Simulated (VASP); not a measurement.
VASP runs on LaNi$_{2}$P$_{2}$ (space group I4/mmm) share one base input (PBEsol GGA, plane waves, VASP's PBE PAW potentials (set 64)) and change the settings named in each case.

File POSCAR:
```
La(NiP)2
1
   -1.9985400000     1.9985400000     4.8175650000
    1.9985400000    -1.9985400000     4.8175650000
    1.9985400000     1.9985400000    -4.8175650000
La Ni P
1 2 2
Direct
  0.0000000000   0.0000000000   0.0000000000
  0.2500000000   0.7500000000   0.5000000000
  0.7500000000   0.2500000000   0.5000000000
  0.6343400000   0.6343400000   0.0000000000
  0.3656600000   0.3656600000   0.0000000000
```

File KPOINTS:
```
Regular mesh
0
Gamma
8 8 8
0 0 0
```

INCAR:
```
LWAVE = .FALSE.
LASPH = .TRUE.
ISIF = 2   ! forces and stress, cell fixed
SYSTEM = La(NiP)2
LMAXMIX = 6   ! l cut-off of mixed one-centre charges
ISMEAR = -1
ENCUT = 300
LREAL = .FALSE.   ! projection in real space or not
NELM = 100   ! most electronic steps
LCHARG = .FALSE.
PREC = Accurate
ALGO = Normal   ! blocked Davidson
EDIFF = 1E-6
GGA = PS
SIGMA = 0.1
```

POTCAR, in this order: La Ni P (PBE.64 set). Program: vasp_std.

| change | E(σ→0) (eV/atom) | pressure (GPa) | largest force (eV/Å) | −TS (eV) |
|---|---|---|---|---|
| base run | -6.9061 | -3.66 | 0.122 | -0.0702 |
| GGA removed, POTCAR La Ni P (LDA.64 set) | -7.2520 | … | … | … |
| GGA_COMPAT = .FALSE., LNONCOLLINEAR = .TRUE., LSORBIT = .TRUE., MAGMOM = 0.0 0.0 0.0 0.0 0.0 0.0 0.0 0.0 0.0 0.0 0.0 0.0 0.0 0.0 0.0, program vasp_ncl | -6.9678 | -3.63 | 0.124 | -0.0704 |
| KPOINTS 3×3×3 Γ-centred mesh | -6.9296 | -3.87 | 0.185 | -0.0546 |

Problem. Some entries are withheld; supply them.

Solution. 
- GGA removed, POTCAR La Ni P (LDA.64 set), pressure (GPa): -7.03
- GGA removed, POTCAR La Ni P (LDA.64 set), largest force (eV/Å): 0.067
- GGA removed, POTCAR La Ni P (LDA.64 set), −TS (eV): -0.0705

Energies of different potentials or functionals have different zeros.  At 300 eV the pressure can carry a Pulay error.

Left out are runs that ran out of time, are held back, or changed the cell or the kind of run, fixed moments of cells without a moment, rows past the twelfth, gaps on odd meshes, pressures of charged cells and columns that move by less than the noise.

The structure comes from a computed database's LaNi2P2 entry (I4/mmm); how it stands against other phases isn't given here. The cell was not relaxed at this level, forces remain on its atoms.
